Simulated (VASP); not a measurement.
Consider the following.

```yaml
crystal:
  lattice:
    - [0.00000, 2.05284, 2.05284]
    - [2.05284, 0.00000, 2.05284]
    - [2.05284, 2.05284, 0.00000]
  atoms:
    - { symbol: V, position: [0.00000, 0.00000, 0.00000] }
    - { symbol: N, position: [0.50000, 0.50000, 0.50000] }
```

Method: r2SCAN meta-GGA with spin-orbit coupling, VASP's PBE PAW potentials (set 64) (plane waves; VASP 6.6.1). Numerical set-up: 520 eV cut-off, 14×14×14 Γ-centred mesh, Gaussian smearing of 0.050 eV, potentials V_sv N.

**Question.** The job: VN (rock salt), 2 atoms, r2SCAN+SOC, static run, 520 eV, 14×14×14 Γ-centred mesh. Roughly how much core time does it take on a busy server core?

**Answer.** About 30 core-minutes (one run on a shared machine, a rough figure). It had 104 irreducible k-points, 26 bands, up to 974 plane waves and 17 electronic steps.

The compound is VN in the rock salt structure, which distorts at low temperature. It was relaxed first.
